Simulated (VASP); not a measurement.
Consider the following.

```xyz
1
Lattice="0.0000 1.7095 1.7095 1.7095 0.0000 1.7095 1.7095 1.7095 0.0000" Properties=species:S:1:pos:R:3 pbc="T T T"
Ni     0.0000     0.0000     0.0000
```
Starting moments (μB, in the order of the record's atoms Ni): 0.6.

Calculation: LDA (Ceperley-Alder, Perdew-Zunger), VASP's LDA PAW potentials (set 64) (plane waves; VASP 6.6.1). Settings: 480 eV cut-off, 22×22×22 Γ-centred mesh, first-order Methfessel-Paxton smearing of 0.10 eV, potentials Ni.

Each row applies one change to this cell, which was relaxed at other settings and keeps the small stress of the first row; at a fixed cut-off the stress holds a Pulay part, so it need not integrate to ΔE exactly. Stress is in GPa, positive when the cell is compressed.

```tsv
change	ΔE (meV/atom)	σxx	σyy	σzz	largest shear component, with its sign (GPa)	largest force (eV/Å)	moment (μB)
none	0.0	0.75	0.75	0.75	0.00	0.000	0.57
uniaxial strain of +0.5 % along z	0.0	-0.27	-0.27	-0.91	0.00	0.000	0.58
uniaxial strain of -0.5 % along z	0.5	1.82	1.82	2.46	0.00	0.000	0.57
uniaxial strain of +1.0 % along z	0.5	-1.26	-1.26	-2.53	0.00	0.000	0.58
uniaxial strain of -1.0 % along z	1.5	2.93	2.93	4.23	0.00	0.000	0.56
uniaxial strain of +1.5 % along z	1.5	-2.21	-2.21	-4.12	0.00	0.000	0.59
uniaxial strain of -1.5 % along z	3.2	4.08	4.08	6.05	0.00	0.000	0.56
uniaxial strain of +2.0 % along z	3.0	-3.11	-3.11	-5.69	0.00	0.000	0.59
uniaxial strain of -2.0 % along z	5.3	5.27	5.27	7.92	0.00	0.000	0.56
uniaxial strain of +2.5 % along z	5.0	-3.99	-3.99	-7.24	0.00	0.000	0.60
uniaxial strain of -2.5 % along z	8.1	6.52	6.52	9.84	0.00	0.000	0.55
uniaxial strain of +3.0 % along z	7.5	-4.83	-4.83	-8.76	0.00	0.000	0.60
uniaxial strain of -3.0 % along z	11.5	7.83	7.83	11.81	0.00	0.000	0.55
```

Failed runs are left out, and for metals the shear rows, which the mesh's noise covers.

The compound is Ni in the fcc structure. The spin order is the one that the start imposed; others were not tried in this run.
